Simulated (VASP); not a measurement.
# ScCo (F-43m) in VASP: relaxation of cell and atoms with PBE

Aim: the relaxation of cell and atoms of ScCo with PBE.

All numbers are computed with VASP 6.6.1; they aren't measurements. Logs are shortened: lines on timing, memory, paths and dates and some standing lists are left out, and cuts for length are marked.

### Step 1. The cell of the first run

Symmetry: F-43m, No. 216, cubic system. The conventional cell has a = 5.578 Å, b = 5.578 Å, c = 5.578 Å, α = 90.00°, β = 90.00°, γ = 90.00°. Sc (site symmetry -43m) has 4 Co at 2.42 Å within 3.2 Å. Co (site symmetry -43m) has 4 Sc at 2.42 Å within 3.2 Å.

The cell was generated, and may not be a known phase.

### Step 2. Relaxation of cell and atoms, PBE

Contents of INCAR:

```
SYSTEM = ScCo
  ALGO = Normal
  EDIFF = 1E-7
  EDIFFG = -0.01
  ENCUT = 600
  GGA = PE
  GGA_COMPAT = .FALSE.
  IBRION = 2
  ISIF = 3
  ISMEAR = 0
  LASPH = .TRUE.
  LCHARG = .FALSE.
  LREAL = .FALSE.
  LWAVE = .FALSE.
  NELM = 120
  NELMIN = 4
  NSW = 100
  PREC = Accurate
  SIGMA = 0.01
```

Contents of KPOINTS:

```
k-points
0
G
  12 12 12
  0 0 0
```

Contents of POSCAR:

```
ScCo
1.0
    0.0000000000      2.7887946318      2.7887946318
    2.7887946318      0.0000000000      2.7887946318
    2.7887946318      2.7887946318      0.0000000000
Sc Co
1 1
Direct
    0.2500000000      0.2500000000      0.2500000000
    0.0000000000      0.0000000000      0.0000000000
```

Potentials or basis: VASP PAW PBE potentials, release 64 (Sc_sv, Co).

The run is started by

```console
$ cat potpaw_PBE.64/Sc_sv/POTCAR potpaw_PBE.64/Co/POTCAR > POTCAR
$ mpirun -np 1 vasp_std > vasp.out
```

OUTCAR:

```text
SYSTEM = ScCo
   EDIFF = 1E-7
   EDIFFG = -0.01
   ENCUT = 600
   GGA = PE
   IBRION = 2
   ISIF = 3
   ISMEAR = 0
   LASPH = .TRUE.
   LREAL = .FALSE.
   NELM = 120
   NELMIN = 4
   NSW = 100
   PREC = Accurate

 ion  position               nearest neighbor table
   1  0.250  0.250  0.250-   2 2.42   2 2.42   2 2.42   2 2.42
   2  0.000  0.000  0.000-   1 2.42   1 2.42   1 2.42   1 2.42

  LATTYP: Found a face centered cubic cell.
 ALAT       =     5.5775892636

  Lattice vectors:

 A1 = (   0.0000000000,   2.7887946318,   2.7887946318)
 A2 = (   2.7887946318,   0.0000000000,   2.7887946318)
 A3 = (   2.7887946318,   2.7887946318,   0.0000000000)

Analysis of symmetry for initial positions (statically):
=====================================================================
 Subroutine PRICEL returns:
 Original cell was already a primitive cell.

 Routine SETGRP: Setting up the symmetry group for a
 face centered cubic supercell.

 Subroutine GETGRP returns: Found 24 space group operations
 (whereof 24 operations were pure point group operations)
 out of a pool of 48 trial point group operations.

The static configuration has the point symmetry T_d .

Analysis of symmetry for dynamics (positions and initial velocities):
=====================================================================
 Subroutine PRICEL returns:
 Original cell was already a primitive cell.

 Routine SETGRP: Setting up the symmetry group for a
 face centered cubic supercell.

 Subroutine GETGRP returns: Found 24 space group operations
 (whereof 24 operations were pure point group operations)
 out of a pool of 48 trial point group operations.

The dynamic configuration has the point symmetry T_d .

 Subroutine INISYM returns: Found 24 space group operations
 (whereof 24 operations are pure point group operations),
 and found     1 'primitive' translations

----------------------------------------------------------------------------------------

                                     Primitive cell

  volume of cell :      43.3790

  direct lattice vectors                    reciprocal lattice vectors
     0.000000000  2.788794632  2.788794632    -0.179288928  0.179288928  0.179288928
     2.788794632  0.000000000  2.788794632     0.179288928 -0.179288928  0.179288928
[... 151 lines left out ...]
     0.000000000  2.788794632  2.788794632    -0.179288928  0.179288928  0.179288928
     2.788794632  0.000000000  2.788794632     0.179288928 -0.179288928  0.179288928
     2.788794632  2.788794632  0.000000000     0.179288928  0.179288928 -0.179288928

 POSITION                                       TOTAL-FORCE (eV/Angst)
 -----------------------------------------------------------------------------------
      1.39440      1.39440      1.39440         0.000000     -0.000000      0.000000
      0.00000      0.00000      0.00000        -0.000000      0.000000     -0.000000
 -----------------------------------------------------------------------------------
    total drift:                                0.000000      0.000000      0.000000

  FREE ENERGIE OF THE ION-ELECTRON SYSTEM (eV)
  ---------------------------------------------------
  free  energy   TOTEN  =       -11.4158464961 eV

  energy  without entropy=      -11.4158464961  energy(sigma->0) =      -11.41584650

--------------------------------------- Ionic step        2  -------------------------------------------

 number of electron      19.9999994 magnetization

 Free energy of the ion-electron system (eV)
  ---------------------------------------------------
  ext. energy  EPLUGINS =         0.00000000
  ---------------------------------------------------
  free energy    TOTEN  =       -11.41586684 eV

  energy without entropy =      -11.41586684  energy(sigma->0) =      -11.41586684

 E-fermi :   3.3308     XC(G=0):  -9.7796

 val. band max:        3.2956579821   @ k =   0.5000   0.5000   0.0000
 cond. band min:       3.3663190058   @ k =   0.5000   0.0000   0.0000
 fundamental gap:      0.0706610237
 Fermi energy:         3.3307807027

 k-point     1 :       0.0000    0.0000    0.0000
  band No.  band energies     occupation
      1     -45.2671      2.00000
      2     -23.9425      2.00000
      3     -23.9425      2.00000
      4     -23.9425      2.00000
      5      -1.3516      2.00000
      6       2.5987      2.00000
      7       2.5987      2.00000
      8       2.8486      2.00000
      9       2.8486      2.00000
     10       2.8486      2.00000
     11       5.2055      0.00000
     12       5.2055      0.00000
     13       5.2055      0.00000
     14       7.2550      0.00000
[... 377 lines left out ...]
      1     -45.2606      2.00000
      2     -23.9927      2.00000
      3     -23.9586      2.00000
      4     -23.9498      2.00000
      5       1.6404      2.00000
      6       2.1584      2.00000
      7       2.5633      2.00000
      8       2.5736      2.00000
      9       3.0487      2.00000
     10       3.0539      2.00000
     11       3.7631      0.00000
     12       5.3881      0.00000
     13       5.6818      0.00000
     14       7.2634      0.00000

 [... further k-points ...]

------------------------ aborting loop because EDIFF is reached ----------------------------------------

  FORCE on cell =-STRESS in cart. coord.  units (eV):
  Direction    XX          YY          ZZ          XY          YZ          ZX
  --------------------------------------------------------------------------------------
  -------------------------------------------------------------------------------------
  Total       -0.0044868     -0.0044868     -0.0044868     -0.0000000      0.0000000     -0.0000000
  in kB       -0.1653885     -0.1653885     -0.1653885     -0.0000000      0.0000000     -0.0000000
  external PRESSURE =      -0.1653885 kB  Pullay stress =       0.0000000 kB

 VOLUME and BASIS-vectors are now :
 -----------------------------------------------------------------------------
  energy-cutoff  :      600.00
  volume of cell :       43.46
      direct lattice vectors                 reciprocal lattice vectors
     0.000000000  2.790631785  2.790631785    -0.179170897  0.179170897  0.179170897
     2.790631785  0.000000000  2.790631785     0.179170897 -0.179170897  0.179170897
     2.790631785  2.790631785  0.000000000     0.179170897  0.179170897 -0.179170897

 POSITION                                       TOTAL-FORCE (eV/Angst)
 -----------------------------------------------------------------------------------
      1.39532      1.39532      1.39532         0.000000      0.000000      0.000000
      2.79063      0.00000      2.79063        -0.000000     -0.000000     -0.000000
 -----------------------------------------------------------------------------------
    total drift:                                0.000000      0.000000      0.000000

  FREE ENERGIE OF THE ION-ELECTRON SYSTEM (eV)
  ---------------------------------------------------
  free  energy   TOTEN  =       -11.4158668430 eV

  energy  without entropy=      -11.4158668429  energy(sigma->0) =      -11.41586684

 reached required accuracy - stopping structural energy minimisation
```

It took 58 s on 1 thread of Intel Xeon 8481C, shared host; peak memory 0.22 GiB.

Results:

| Item | Value |
| --- | --- |
| Free energy | -11.4159 eV |
| Relaxed volume | 21.73 Å³/atom |
| Relaxed cell | a = 3.947 Å, b = 3.947 Å, c = 3.947 Å, α = 60.00°, β = 60.00°, γ = 60.00° |
| Space group after relaxing (to 0.1 Å) | F-43m (No. 216) |
| Energy gained by relaxing | 0.0 meV/atom |
| Ionic steps | 2 |
| Pressure after relaxing | 0.0 GPa |

Final structure:
```xyz
2
Lattice="0.0000 2.7906 2.7906 2.7906 0.0000 2.7906 2.7906 2.7906 0.0000" Properties=species:S:1:pos:R:3 pbc="T T T"
Sc    1.3953    1.3953    1.3953
Co    2.7906    0.0000    2.7906
```

Levels at points of the mesh, in eV from the Fermi level:
| k point | band 7 | band 8 | band 9 | band 10 | band 11 | band 12 | band 13 | band 14 |
| --- | --- | --- | --- | --- | --- | --- | --- | --- |
| (0.00, 0.00, 0.00) | -0.73 | -0.48 | -0.48 | -0.48 | 1.87 | 1.87 | 1.87 | 3.92 |
| (0.50, 0.00, 0.00) | -0.69 | -0.69 | -0.48 | -0.48 | 0.04 | 2.36 | 2.36 | 3.94 |
| (0.50, 0.50, 0.00) | -0.43 | -0.43 | -0.34 | -0.04 | 0.11 | 2.99 | 3.36 | 3.86 |

Caveat: the run has no spin polarisation.
